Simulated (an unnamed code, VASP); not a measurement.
# Si75As (amorphous Si) in two plane-wave programs, part 2 of 2

One calculation is typed for both programs; each brings its own data sets. How far apart do they land? Of the first pair: The structure shown is the start of the unnamed-code relaxation below; VASP solves that cell, so the two are compared at the walk's first step.

VASP 6.6.1 and the unnamed code.

So far. Step 4 (Differences): The forces differ by 6.2 meV/Å r.m.s., which is 5.3 % of the r.m.s. force of 0.115 eV/Å (both taken over all components).

**5. The unnamed code: relaxation, r2SCAN**

This run makes the geometry at which the two programs are then compared.

The structure compared here is the end of the unnamed-code relaxation.

This is the run of step 2 again, met here at its other cell.

**6. VASP: single point, r2SCAN, relaxed atoms in a fixed cell, pair 2**

The same cell, functional, mesh and smearing now go to VASP, with its own data sets.

The input, INCAR:

```
SYSTEM = Si75As
PREC = Accurate
ENCUT = 440
EDIFF = 1E-06
NELM = 120
ISMEAR = 0
SIGMA = 0.025
LREAL = Auto
ALGO = Normal
METAGGA = R2SCAN
LASPH = .TRUE.
NBANDS = 208
LORBIT = 11
LWAVE = .FALSE.
LCHARG = .FALSE.
ISIF = 2
GGA_COMPAT = .FALSE.
LMIXTAU = .TRUE.
NCORE = 2
```

The input, POSCAR:

```
Si75As
1.0
   11.6597000000      0.0000000000      0.0000000000
    0.0000000000     11.6597000000      0.0000000000
    0.0000000000      0.0000000000     11.6597000000
Si As
75 1
Direct
    0.8674000000      0.8813700000      0.2230200000
    0.8012000000      0.1803900000      0.2146200000
    0.6946700000      0.2547400000      0.9418200000
    0.9839700000      0.3798800000      0.3787000000
    0.9032100000      0.8099200000      0.0365500000
    0.7799600000      0.7801200000      0.5418600000
    0.0692300000      0.6815700000      0.3935900000
    0.2145400000      0.8723900000      0.9728200000
    0.0309800000      0.5220800000      0.5135700000
    0.0455300000      0.1868100000      0.0195400000
    0.7036000000      0.7016300000      0.8715600000
    0.3118200000      0.0746900000      0.2654000000
    0.3953300000      0.6301700000      0.8941100000
    0.8486700000      0.7019200000      0.7182800000
    0.5736200000      0.4947400000      0.5255300000
    0.6256400000      0.1122200000      0.5927000000
    0.4984100000      0.5962700000      0.2020100000
    0.2701800000      0.4782600000      0.9388000000
    0.4629600000      0.9359500000      0.7803800000
    0.4581500000      0.0002700000      0.5919500000
    0.2098100000      0.7191500000      0.6559500000
    0.3859500000      0.1086400000      0.8542500000
    0.8111800000      0.9646400000      0.9319100000
    0.0376200000      0.7633900000      0.7591800000
    0.1082400000      0.5495100000      0.0431900000
    0.8109200000      0.3932700000      0.2593500000
    0.6287300000      0.8890700000      0.8934500000
    0.9365100000      0.0710300000      0.4732600000
    0.4958800000      0.8632800000      0.4411700000
    0.6956800000      0.3533900000      0.4232100000
    0.1165200000      0.0035900000      0.5485500000
    0.2676700000      0.7960600000      0.1579200000
    0.1848300000      0.8238700000      0.4793100000
    0.3726000000      0.4480500000      0.4829900000
    0.2170100000      0.5142600000      0.6063100000
    0.5659000000      0.2008100000      0.4201300000
    0.1900500000      0.3961300000      0.7687800000
    0.5957000000      0.6991700000      0.5034600000
    0.5458600000      0.8881800000      0.0755200000
    0.2870100000      0.1177000000      0.5583200000
    0.6854800000      0.2522200000      0.7379300000
    0.3365900000      0.5316600000      0.3004100000
    0.0693500000      0.7343000000      0.9564900000
    0.1488900000      0.2849900000      0.3192200000
    0.3111000000      0.3501100000      0.2266600000
    0.8828500000      0.2426100000      0.7064000000
    0.4301700000      0.7242500000      0.0690800000
    0.0724600000      0.9637200000      0.7409500000
    0.7901400000      0.6055100000      0.2477600000
    0.8786400000      0.5114200000      0.6704800000
    0.1727900000      0.6287600000      0.2254400000
    0.9436000000      0.0558500000      0.2768900000
    0.4994100000      0.1985100000      0.9895400000
    0.8421800000      0.1393300000      0.0216400000
    0.9859100000      0.3909100000      0.7973300000
    0.7783400000      0.4246600000      0.0518700000
    0.2573500000      0.2058000000      0.7375400000
    0.7874500000      0.9831500000      0.5768000000
    0.9793800000      0.3891200000      0.9980600000
    0.5768600000      0.5480200000      0.8566800000
    0.5739100000      0.4808200000      0.0532300000
    0.6643600000      0.8886200000      0.2409500000
    0.7923500000      0.6382700000      0.0444600000
    0.1189200000      0.1259600000      0.2055000000
    0.8753600000      0.2647400000      0.5047100000
    0.1714100000      0.0721300000      0.8877500000
    0.6283500000      0.0893800000      0.2672700000
    0.3569300000      0.2405300000      0.4052000000
    0.6277000000      0.6983400000      0.3083200000
    0.4030800000      0.3630900000      0.0464300000
    0.8854100000      0.7417400000      0.3627400000
    0.3230000000      0.8834800000      0.3349100000
    0.4733000000      0.0672000000      0.1376800000
    0.6678500000      0.4483500000      0.6980400000
    0.3221200000      0.7953900000      0.8113000000
    0.8857000000      0.0359300000      0.7505900000
```

The input, KPOINTS:

```
Automatic mesh
0
Gamma
1 1 1
0 0 0
```

The projector-augmented-wave data sets are Si and As (PBE family, release 64).

Run with:

```sh
$ mpirun -np 8 vasp_gam
```

Log:

```text
[banner, memory and clock lines left out]
running    8 mpi-ranks, on    1 nodes
[...]
[... a notice as in an earlier step ...]

 LDA part: xc-table for (None), standard interpolation
 POSCAR, INCAR and KPOINTS ok, starting setup
[...]
entering main loop
       N       E                     dE             d eps       ncg     rms          rms(c)
DAV:   1     0.110006942187E+04    0.11001E+04   -0.12291E+05   424   0.116E+03
DAV:   2    -0.526021011026E+03   -0.16261E+04   -0.15159E+04   536   0.204E+02
DAV:   3    -0.692834474226E+03   -0.16681E+03   -0.16219E+03   512   0.594E+01
DAV:   4    -0.698031483407E+03   -0.51970E+01   -0.51461E+01   504   0.124E+01
[...]
DAV:  18    -0.650378827788E+03    0.70196E-05   -0.12870E-05   448   0.111E-02    0.202E-03
DAV:  19    -0.650378825894E+03    0.18940E-05   -0.18882E-06   296   0.425E-03    0.143E-03
DAV:  20    -0.650378825781E+03    0.11258E-06   -0.64196E-07   264   0.243E-03
   1 F= -.65037883E+03 E0= -.65037177E+03  d E =-.141047E-01
```

OUTCAR, selected parts (step 6):

```text
  FREE ENERGIE OF THE ION-ELECTRON SYSTEM (eV)
  ---------------------------------------------------
  free  energy   TOTEN  =      -650.3788257810 eV

  energy  without entropy=     -650.3647210414  energy(sigma->0) =     -650.37177341
```

The run ends at a pressure of -1.68 GPa, with forces up to 0.054 eV/Å.

**7. Differences**

What differs besides the data sets and the points named for the pairs above, as far as they apply: the data sets hold 315 valence electrons in the unnamed code (on its default PAW (the set named soft_2) files) and 305 in VASP. Total energies have different zeros and are not compared.

The largest component of a force difference here is 16 meV/Å.

**8. What came out**

```
r.m.s. force difference (single point, r2SCAN, start cell, pair 1)                    : 6.2 meV/Å
r.m.s. force difference (single point, r2SCAN, relaxed atoms in a fixed cell, pair 2) : 6.0 meV/Å
```

**Reading.** The r.m.s. force difference is 6.2 meV/Å (single point, r2SCAN, start cell, pair 1), within the 12 meV/Å picked in this series as the mark of a large difference. The data sets hold unlike numbers of valence electrons (315 in the unnamed code and 305 in VASP), so part of the differences may come from the potentials. Such differences can come from data sets, numerical settings and the points named under the comparisons, not from the functional's error against experiment.

[Lines on the potential files, build, host, timing and source positions are cut from VASP's logs without a mark.]

[Logs are printed without paths, hosts, clocks, repeated set-up lines and the standing remarks that a program may print on its own settings, such as how far it seeks lower states.]

[Hosts, paths, dates, database ids (printed as entryN), source tags and the programs' standing remarks are cut or masked in the printed files.]

[VASP runs that did not converge can be left out without a line of their own.]
